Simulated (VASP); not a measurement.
Here is the system:

```xyz
2
Lattice="2.8472 0.0000 0.0000 0.0000 2.8472 0.0000 0.0000 0.0000 2.8472" Properties=species:S:1:pos:R:3 pbc="T T T"
Ga     1.4245     1.4197     1.4370
Co    -0.0009     0.0039    -0.0134
```

Level of theory: PBE GGA, VASP's PBE PAW potentials (set 64) (plane waves; VASP 6.6.1). Run with 300 eV cut-off, 7×7×7 Γ-centred mesh, Fermi-Dirac smearing of 0.10 eV, potentials Ga_d Co.

At this cut-off the stress carries a Pulay error, which pulls relaxed volumes low. The run has a spin-polarised start.

Task: What does the run give for the cell moment, energy per atom (σ→0), pressure, largest force, band gap (on the k-mesh) with the smallest direct gap where there is one?

Result: 
```yaml
band gap (on the k-mesh): none (metal, semimetal or under 0.01 eV)
cell_moment: 0.00 μB
energy per atom (σ→0): -5.228 eV/atom
pressure: 7.30 GPa
largest_force: 0.00789 Ry/bohr
```

The structure comes from a computed database's GaCo entry; how it stands against other phases isn't given here. The cell was not relaxed at this level, atoms are displaced from their ideal sites. The k-mesh is coarse (spacing up to 0.32 per Å, 2π included), so the numbers may not be converged in it.
